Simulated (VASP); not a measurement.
Level of theory: PBEsol GGA, VASP's PBE PAW potentials (set 64) (plane waves; VASP).

Gaps are without spin-orbit coupling.

```yaml
volume_per_atom: 20.03 Å³/atom
band gap (over mesh and band path): 1.29 eV
smallest direct gap (over mesh and band path): 1.29 eV
```

Task: Which relaxed crystal gives these values?
A) MnHO2, Cm (8)
B) AlN, F-43m (216)
C) GaP, P6_3mc (186)
D) SrO, Fm-3m (225)

Result: C, GaP, P6_3mc (186)
